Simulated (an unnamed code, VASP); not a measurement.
# GaC: VASP beside the unnamed code, part 2 of 2

Aim: how closely do two programs agree when they are given the same cell, functional and k mesh? The cell is generated by rule, not measured, and may not be a known phase. The cell is taken from a series of runs on this material, whose earlier steps may have relaxed, scaled, displaced or heated it; both programs get it as it stands.

VASP 6.6.1 and the unnamed code.

So far: The structure; VASP: zone-centre phonons, PBEsol.

The structure was built from a prototype and need not be the compound's stable phase.

### Step 3. The unnamed code: zone-centre phonons, PBEsol

Level of this step: the unnamed code beside VASP: Kohn-Sham DFT, plane waves, PBEsol (unnamed code).

Unnamed-code runs on norm-conserving files, of PseudoDojo where its log says so.

The same cell, functional, mesh and smearing now go to the unnamed code, which takes its cutoff from its data sets.

input.yaml reads:

```yaml
crystal:
  lattice:
    - [2.7754559291, 0.0, 0.0]
    - [0.0, 2.7754559291, 0.0]
    - [0.0, 0.0, 2.7754559291]
  atoms:
    - { symbol: Ga, position: [0.0, 0.0, 0.0] }
    - { symbol: C, position: [0.5, 0.5, 0.5] }
kpoints:
  mp_grid: { grid: [16, 16, 16] }
hamiltonian:
  xc: pbesol
  pseudopotentials: { kind: nc }
scf:
  occupations: { method: methfessel_paxton, width: 0.15 }
output:
  eigenvalues: true
phonons:
  method: dfpt
  qmesh: [4, 4, 4]
  temperatures: { t_max: 1000, t_step: 50 }
  qpath:
    path:
      - [[0.0, 0.0, 0.0], [0.0, 0.5, 0.0], [0.5, 0.5, 0.0], [0.0, 0.0, 0.0], [0.5, 0.5, 0.5], [0.0, 0.5, 0.0]]
      - [[0.5, 0.5, 0.5], [0.5, 0.5, 0.0]]
    npoints: 10
```

On the command line:

```console
$ dft run input.yaml --threads 4 --pin off --max-ram 7168MiB --backend cpu --events-out ev --progress --plain --runs-dir out
```

Numbers of over 12 decimals in the logs are rounded to 6 here.

What it wrote:

```text
Engine: dft, aarch64-unknown-linux-gnu
Pseudopotentials: kind: nc
Pseudopotential: Ga, nc, valence charge 13, recommended cutoff 1088.45545 eV (normal), Ga.nc.paw (PseudoDojo's, or run here from an input of PseudoDojo's: the run reads no file of this project's for it)
Pseudopotential: C, nc, valence charge 4, recommended cutoff 1115.666836 eV (normal), C.nc.paw (PseudoDojo's, or run here from an input of PseudoDojo's: the run reads no file of this project's for it)
Functional definition: PBEsol
  exchange = pbesol_x
  correlation = pbesol_c
Crystal: 2 atoms, lattice volume = 21.380 Å³
Basis set: ecut = 1115.666836 eV, 1839 PW (Γ), exchange–correlation on 64×64×64 points (8 copies of the dense FFT grid, shifted against one another)
Bands: 13, of which v1, the nominal top of the filled ones, is band 9 counted from 1 (8 counted from 0)
Symmetry: 48 space group operations
k-points: 165 of 4096
Non-local potential: Ga, projectors of the file, l = 0: 2, l = 1: 2, l = 2: 2
Non-local potential: C, projectors of the file, l = 0: 2, l = 1: 2
Initial density: superposition of atomic densities (chi_scale 0.1, normalization cell, long waves kept (reshape's long-wave potential 0.00 eV rms))
Initial wavefunctions: pseudopotential atomic-orbital guess
Functional: x = pbesol(κ = 0.804, μ = 0.123457), c = pbesol(β = 0.046)
SCF iter   1: F=—  HF=-2237.410052 eV  |F-HF|=—  |Δ(HF+E_count)|=         —  Δρ=3.85e-2  dr2=4.65e-1  ethr=3.10e-3  ⟨swp⟩=5.1  Hψ=11730  notcnv=0
preconditioner: auto → none  [metal: Δε(μ)=0.013 eV  Ē_g=17.278 eV  σ=0.150 eV  W_gap=0.08  n_scr=6 (ndim 8)  ℏωp=33.1 eV  f_vac=0.000  D(μ)=0.81/eV (n_scr^D=6)  sad-step TF]
SCF iter   2: F=—  HF=-2237.305668 eV  |F-HF|=—  |Δ(HF+E_count)|=   1.04e-1  S|Δr|=    0.00e0  Δρ=1.91e-2  dr2=9.50e-2  ethr=2.73e-3  ⟨swp⟩=1.8  Hψ=3869  notcnv=0  defer=1
SCF iter   3: F=—  HF=-2237.281070 eV  |F-HF|=—  |Δ(HF+E_count)|=   2.46e-2  S|Δr|=    0.00e0  Δρ=3.23e-3  dr2=1.28e-3  ethr=5.59e-4  ⟨swp⟩=1.4  Hψ=2330  notcnv=0  defer=14
SCF iter   4: F=—  HF=-2237.280927 eV  |F-HF|=—  |Δ(HF+E_count)|=   1.43e-4  S|Δr|=    0.00e0  Δρ=4.06e-4  dr2=3.87e-5  ethr=7.53e-6  ⟨swp⟩=1.7  Hψ=2601  notcnv=0  defer=25
SCF iter   5: F=—  HF=-2237.280920 eV  |F-HF|=—  |Δ(HF+E_count)|=   7.55e-6  S|Δr|=    0.00e0  Δρ=6.85e-5  dr2=2.79e-7  ethr=2.28e-7  ⟨swp⟩=2.6  Hψ=3579  notcnv=0  defer=25
SCF iter   6: F=—  HF=-2237.280911 eV  |F-HF|=—  |Δ(HF+E_count)|=   8.99e-6  S|Δr|=    0.00e0  Δρ=1.67e-5  dr2=1.87e-8  ethr=1.64e-9  ⟨swp⟩=2.1  Hψ=3259  notcnv=0  defer=25
SCF iter   7: F=—  HF=-2237.280911 eV  |F-HF|=—  |Δ(HF+E_count)|=   8.09e-9  S|Δr|=    0.00e0  Δρ=1.37e-6  dr2=1.07e-10  ethr=1.10e-10  ⟨swp⟩=2.0  Hψ=2954  notcnv=0  defer=25
SCF iter   8: F=-2237.280911 eV  HF=-2237.280911 eV  |F-HF|=2.73e-12  |Δ(HF+E_count)|=  3.96e-11  S|Δr|=    0.00e0  Δρ=1.55e-7  dr2=2.29e-12  ethr=1.00e-12  ⟨swp⟩=7.2  Hψ=10557  notcnv=0
SCF 1 converged in 8 iterations: F = -2237.280911 eV  dr2 = 2.29e-12
phonons: the bands overlap, so this run is a metal and interpolates without the dipole-dipole term. If the crystal is really an insulator or semiconductor, its LO-TO splitting is missing
NSCF: frozen V_eff on 165 k-points
NSCF: frozen V_eff on 405 k-points
DFPT response loops at q = (0, 0, 0) (fractional): preconditioner auto → Kerker (q_TF=auto, 2.626 Å⁻¹) (partly filled bands, converged f_vac=0.000); β = 1.00, the filter's whole step (`scf.mixing.beta` (0.50) is not read by the response loops under this deck's `scf.mixing.preconditioner`; to damp them name `kerker` or `kerker_dos`, under which they read `scf.mixing.beta`, and type it under 1.00, their step now; both keys bind the ground state too); Broyden in place of MSR1
NSCF: frozen V_eff on 2592 k-points
DFPT response loops at q = (0, 0, 0.25) (fractional): mixed as the last ones told, above
NSCF: frozen V_eff on 1458 k-points
DFPT response loops at q = (0, 0, -0.5) (fractional): mixed as the last ones told, above
NSCF: frozen V_eff on 4608 k-points
DFPT response loops at q = (0, 0.25, 0.25) (fractional): mixed as the last ones told, above
phonons.qmesh, q = [0.0000, 0.2500, 0.2500]: its response loops start from zero, take more passes and end by a threshold: the memory limit or budget leaves too little room for the subspace of the ground state's own states beside the solves, or none could be made (phonons.method)
NSCF: frozen V_eff on 2592 k-points
DFPT response loops at q = (0, 0.25, -0.5) (fractional): mixed as the last ones told, above
NSCF: frozen V_eff on 1458 k-points
DFPT response loops at q = (0, -0.5, -0.5) (fractional): mixed as the last ones told, above
NSCF: frozen V_eff on 4352 k-points
DFPT response loops at q = (0.25, 0.25, 0.25) (fractional): mixed as the last ones told, above
NSCF: frozen V_eff on 4608 k-points
DFPT response loops at q = (0.25, 0.25, -0.5) (fractional): mixed as the last ones told, above
phonons.qmesh, q = [0.2500, 0.2500, -0.5000]: its response loops start from zero, take more passes and end by a threshold: the memory limit or budget leaves too little room for the subspace of the ground state's own states beside the solves, or none could be made (phonons.method)
NSCF: frozen V_eff on 2592 k-points
DFPT response loops at q = (0.25, -0.5, -0.5) (fractional): mixed as the last ones told, above
NSCF: frozen V_eff on 810 k-points
DFPT response loops at q = (-0.5, -0.5, -0.5) (fractional): mixed as the last ones told, above
SCF converged after 8 iterations
Stability not checked: this state was not tested for a lower state beside it, because cold or Methfessel-Paxton smearing, or corrected tetrahedra, fill the levels in a way that the test cannot read (fill_not_monotonic; see scf.lower_state_search)
Free energy (F): -2237.280911 eV
Harris-Foulkes:  -2237.280911 eV  (|F-HF|=2.73e-12)
Internal energy: -2237.281359 eV  (E = F + TS)
E sigma→0 (E₀):  -2237.281023 eV
Entropy (-TS):   0.000448 eV (0.224 meV/atom)
Fermi energy:    13.423808 eV
--- Per-component energies (eV) ---
  E_band       = 36.445390
  E_kinetic    = 1810.836598
  E_local      = -1311.574782  (includes V_loc(G=0)·N_el)
  E_nonlocal   = -1041.872786
  E_hartree    = 502.770398
  E_xc         = -619.443449
  E_vxc        = -426.484480  (∫ρ·V_xc dr)
  E_ewald      = -1577.997338
  E_smearing   = 0.000448  (= −TS)
  E_closure    = -0.000000  (closes the sum)
  Σ components = -2237.280911   (vs F -2237.280911, Δ=0.00e0)
--- Band table (eV; the first three rows and the last of 165) ---
  k-point 0: bands = [... 5 lower, -1.4377, 13.0930, 13.0930, 13.0930, 14.7061, 22.2051, 22.2051, 27.3524]
  k-point 1: bands = [... 5 lower, -1.4371, 12.3919, 13.1489, 13.1489, 15.1545, 22.2702, 22.4048, 27.2062]
  k-point 2: bands = [... 5 lower, -1.4356, 11.0912, 13.3124, 13.3124, 15.7844, 22.4659, 22.7746, 26.7793]
  k-point 164: bands = [... 5 lower, 6.2616, 11.0541, 11.0541, 11.0541, 14.2347, 14.2347, 14.2347, 15.6098]
--- Phonons (Γ-DFPT): 2 representative perturbations + reference (Σ response iterations 6) ---
  ASR residual: 1.645e-4 → 0.000e0 eV/Å²; symmetrization residual: 4.190e-8 eV/Å²
  ASR residual per site (eV/Å²): 1.65e-4 8.12e-5
  Γ frequencies (cm⁻¹): -138.70 -138.70 -138.70 0.00 0.00 0.00
--- Phonons (arbitrary-q DFPT): 10 irreducible q on the 4×4×4 mesh ---
  q = [0.0000, 0.0000, 0.0000] (star 1, of the zone-centre solve; hermiticity 1.16e-7, symmetrization 2.61e-13): -138.70 -138.70 -138.70 -0.00 0.00 0.00
  q = [0.0000, 0.0000, 0.2500] (star 6, 4 solved perturbations in 4032 linear systems a pass and spin channel, the states on 1296 of 4096 k-point pairs; hermiticity 1.75e-8, symmetrization 7.84e-13, the responses' own estimated error 2.5e-5 eV/Å²): -191.83 -191.83 -165.54 -51.90 -51.90 138.25
  q = [0.0000, 0.0000, -0.5000] (star 3, 4 solved perturbations in 2268 linear systems a pass and spin channel, the states on 729 of 4096 k-point pairs; hermiticity 7.00e-10, symmetrization 2.40e-10, the responses' own estimated error 2.7e-5 eV/Å²): -327.61 -327.61 -71.78 -71.78 181.99 236.33
  q = [0.0000, 0.2500, 0.2500] (star 12, 4 solved perturbations in 7056 linear systems a pass and spin channel, the states on 2304 of 4096 k-point pairs; hermiticity 9.71e-6, symmetrization 7.08e-13): -346.89 -272.30 -195.44 -78.73 120.37 133.15
  q = [0.0000, 0.2500, -0.5000] (star 12, 6 solved perturbations on 1296 of 4096 k-point pairs; hermiticity 4.90e-8, symmetrization 4.36e-9, the responses' own estimated error 2.6e-5 eV/Å²): -424.34 -313.70 -98.63 114.57 191.86 232.39
  q = [0.0000, -0.5000, -0.5000] (star 3, 4 solved perturbations in 2268 linear systems a pass and spin channel, the states on 729 of 4096 k-point pairs; hermiticity 5.12e-8, symmetrization 2.16e-11, the responses' own estimated error 2.4e-5 eV/Å²): -450.85 -114.45 176.95 176.95 198.39 198.39
  q = [0.2500, 0.2500, 0.2500] (star 8, 2 solved perturbations on 2176 of 4096 k-point pairs; hermiticity 1.40e-7, symmetrization 4.85e-12, the responses' own estimated error 2.7e-5 eV/Å²): -356.09 -233.24 -233.24 114.71 114.71 116.27
  q = [0.2500, 0.2500, -0.5000] (star 12, 4 solved perturbations in 7056 linear systems a pass and spin channel, the states on 2304 of 4096 k-point pairs; hermiticity 2.56e-6, symmetrization 1.26e-12): -374.14 -350.57 97.36 105.41 184.44 188.46
  q = [0.2500, -0.5000, -0.5000] (star 6, 4 solved perturbations in 4032 linear systems a pass and spin channel, the states on 1296 of 4096 k-point pairs; hermiticity 3.97e-8, symmetrization 2.31e-10, the responses' own estimated error 2.5e-5 eV/Å²): -556.60 87.36 120.00 120.00 175.39 175.39
  q = [-0.5000, -0.5000, -0.5000] (star 1, 2 solved perturbations on 405 of 4096 k-point pairs; hermiticity 5.77e-11, symmetrization 2.88e-11, the responses' own estimated error 2.4e-5 eV/Å²): -249.12 -249.12 -249.12 174.74 174.74 174.74
  sum rule: each row above includes the acoustic sum rule's correction from the zone centre's row sums; it moved no ω² by more than (1.36 cm⁻¹)²
  mesh force constants: q→R imaginary residual 3.39e-19; ASR residual 1.645e-4 → 0.000e0 eV/Å²; symmetrization residual 2.665e-15 eV/Å²
  interpolated dispersion: 62 rows × 6 modes
  density of states and harmonic sums: on the 24×24×24 q-mesh, interpolated from the force constants of a 4×4×4 supercell (no non-analytic term)
  largest difference from the sums on the solved wave vectors: F 2.74e-2 eV, S 3.07e-5 and C_V 1.26e-5 eV/K
  zero-point energy: 0.024361 eV/cell   skipped modes (ω ≤ 0): 1432, of them read as no rigid motion or as one in doubt: 1429 (3.126e0 modes/cell left out, lowest -562.33 cm⁻¹)   left out of the sums: 5.21e-1 of the cell's modes: C_V's classical limit lies that fraction below 3 k_B per atom; for a crystal, a wire or a layer, F and S can be off by more, and a phonons.interpolated_qmesh denser along its periods is the remedy for the sampling
```

The job ended after 15 min (4 threads of Arm Neoverse V1, shared host).

In the SCF lines HF is the Harris–Foulkes energy and dr2 the Hartree energy of the density residual, in eV; the loop may stop once dr2 is under the threshold and the program's other checks hold. Hψ counts applications of the Hamiltonian.

### Step 4. Side by side

Known differences besides the potentials themselves: VASP's run holds the zone centre alone; the cutoff is 1115.67 eV in the unnamed code and 600 eV in VASP. Total energies have different zeros and are not compared.

The two programs side by side:

```csv
quantity,unnamed code,VASP,difference
"optical mode 1 to 3 (imaginary, printed as negative) (cm⁻¹)",-138.7,-139.7,+1.0
```

Modes are paired by rising frequency, not by their patterns, so a pair may set unlike modes beside each other; they are those without the splitting of longitudinal modes.

### Step 5. Summary of results

```json
{
  "r.m.s. difference of the optical zone-centre modes, each program's sorted by frequency (zone-centre phonons, PBEsol)": "0.95 cm⁻¹"
}
```

The r.m.s. difference of the optical zone-centre modes, each program's sorted by frequency is 0.95 cm⁻¹ (zone-centre phonons, PBEsol). Such differences can come from data sets, numerical settings and the points named under the comparisons, not from the functional's error against experiment.

[Lines on the potential files, build, host, timing and source positions are cut from VASP's logs without a mark.]

[Logs are printed without paths, hosts, clocks, repeated set-up lines and the standing remarks that a program may print on its own settings, such as how far it seeks lower states.]

[Hosts, paths, dates, database ids (printed as entryN), source tags and the programs' standing remarks are cut or masked in the printed files.]

[VASP runs that did not converge can be left out without a line of their own.]
